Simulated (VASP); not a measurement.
Level of theory: PBE GGA, VASP's PBE PAW potentials (set 64) (plane waves; VASP).

VASP ran on this input.

INCAR:
```
SIGMA  =  0.1   ! width (eV)
PREC  =  Normal
SYSTEM  =  Pb(100) slab
LDIPOL  =  T
LORBIT  =  11
DIPOL  =  0.5 0.5 0.5
LCHARG  =  F
GGA  =  PE   ! PBE
NELM  =  100   ! most electronic steps
ALGO  =  Normal   ! blocked Davidson
LWAVE  =  F
EDIFF  =  1E-6   ! SCF stop (eV)
ENCUT  =  400
LVHAR  =  T
LREAL  =  F
LASPH  =  T   ! aspherical one-centre terms
LMAXMIX  =  4   ! l cut-off of mixed one-centre charges
ISMEAR  =  1
NELMIN  =  4
IDIPOL  =  3
```

### POSCAR
```
Pb(100) slab
1
    3.5561336420     0.0000000000     0.0000000000
    0.0000000000     3.5561336420     0.0000000000
    0.0000000000     0.0000000000    25.2980569524
Pb
4
Direct
  0.0000000000   0.5000000000   0.3526057284
  0.5000000000   0.0000000000   0.4454762425
  0.0000000000   0.5000000000   0.5545237575
  0.5000000000   0.0000000000   0.6473942716
```

KPOINTS:
```
Automatic mesh
0
Gamma
  8 8 1
0 0 0
```

POTCAR, in this order: Pb_d (PBE.64 set). Program: vasp_std. Read from the step before: WAVECAR.

Output of the run:

**OSZICAR**
```
       N       E                     dE             d eps       ncg     rms          rms(c)
DAV:   1    -0.137730933681E+02   -0.13773E+02   -0.77272E-05  1235   0.178E-01    0.700E-03
DAV:   2    -0.137730901515E+02    0.32166E-05   -0.50591E-05  1144   0.184E-01    0.440E-03
DAV:   3    -0.137730892340E+02    0.91742E-06   -0.39741E-06   833   0.318E-02    0.266E-03
DAV:   4    -0.137730886932E+02    0.54082E-06   -0.34454E-06   781   0.250E-02
   1 F= -.13773089E+02 E0= -.13773202E+02  d E =0.339037E-03
```

### OUTCAR
```
------------------------ aborting loop because EDIFF is reached ----------------------------------------
  FORCE on cell =-STRESS in cart. coord.  units (eV):
  Direction    XX          YY          ZZ          XY          YZ          ZX
  --------------------------------------------------------------------------------------
  Total       -1.3209162     -1.3209162      0.2432596      0.0000000      0.0000000      0.0000000
  in kB       -6.6151934     -6.6151934      1.2182521      0.0000000      0.0000000      0.0000000
  external PRESSURE =      -4.0040449 kB  Pullay stress =       0.0000000 kB
  volume of cell :      319.92
      direct lattice vectors                 reciprocal lattice vectors
     3.556133642  0.000000000  0.000000000     0.281204280  0.000000000  0.000000000
     0.000000000  3.556133642  0.000000000     0.000000000  0.281204280  0.000000000
     0.000000000  0.000000000 25.298056952     0.000000000  0.000000000  0.039528728
 POSITION                                       TOTAL-FORCE (eV/Angst)
 -----------------------------------------------------------------------------------
      0.00000      1.77807      8.92024         0.000000      0.000000     -0.025724
      1.77807      0.00000     11.26968         0.000000      0.000000     -0.030207
      0.00000      1.77807     14.02837         0.000000     -0.000000      0.030207
      1.77807      0.00000     16.37782         0.000000      0.000000      0.025724
 -----------------------------------------------------------------------------------
    total drift:                                0.000000      0.000000      0.000000
  FREE ENERGIE OF THE ION-ELECTRON SYSTEM (eV)
  ---------------------------------------------------
  free  energy   TOTEN  =       -13.7730886932 eV

  energy  without entropy=      -13.7734277301  energy(sigma->0) =      -13.77320171

 total charge

# of ion       s       p       d       tot
------------------------------------------
    1        1.394   0.725   9.802  11.921
    2        1.406   0.723   9.807  11.935
    3        1.406   0.723   9.807  11.935
    4        1.394   0.725   9.802  11.921
--------------------------------------------------
tot          5.600   2.895  39.217  47.713
```
(Selected blocks of OUTCAR.)

**OUTCAR**
```
 val. band max:        0.3247969297   @ k =   0.2500   0.1250   0.0000

 cond. band min:       0.3698829941   @ k =   0.5000   0.5000   0.0000


 Fermi energy:         0.3457925212

 k-point     1 :       0.0000    0.0000    0.0000
  band No.  band energies     occupation
      1     -16.7852      2.00000
      2     -16.7630      2.00000
      3     -16.6975      2.00000
      4     -16.6746      2.00000
      5     -16.6686      2.00000
      6     -16.6589      2.00000
      7     -16.6331      2.00000
      8     -16.6331      2.00000
      9     -16.5897      2.00000
     10     -16.5897      2.00000
     11     -16.5530      2.00000
     12     -16.5367      2.00000
     13     -16.5291      2.00000
     14     -16.5139      2.00000
     15     -16.4437      2.00000
     16     -16.4437      2.00000
     17     -16.4382      2.00000
     18     -16.4274      2.00000
     19     -16.4047      2.00000
     20     -16.4047      2.00000
     21     -10.7832      2.00000
     22     -10.2266      2.00000
     23      -8.3236      2.00000
     24      -7.1063      2.00000
     25      -1.9273      2.00000
     26      -0.0822      2.00000
     27       2.1805     -0.00000
     28       2.7301      0.00000
     29       2.7301      0.00000
     30       3.4266      0.00000
     31       3.4266      0.00000
     32       3.7380      0.00000
     33       4.0549      0.00000

 k-point     2 :       0.1250    0.0000    0.0000
  band No.  band energies     occupation
      1     -16.7619      2.00000
      2     -16.7421      2.00000
      3     -16.6802      2.00000
      4     -16.6607      2.00000
      5     -16.6577      2.00000
      6     -16.6426      2.00000
      7     -16.6332      2.00000
      8     -16.6282      2.00000
      9     -16.5953      2.00000
     10     -16.5899      2.00000
     11     -16.5471      2.00000
     12     -16.5371      2.00000
     13     -16.5352      2.00000
     14     -16.5307      2.00000
     15     -16.4588      2.00000
...
```

Unless said otherwise, spin-orbit coupling is left out, though it shifts the bands of the heavy elements here.

The cell is a thin slab with vacuum, built from Pb (fcc): (100) face.
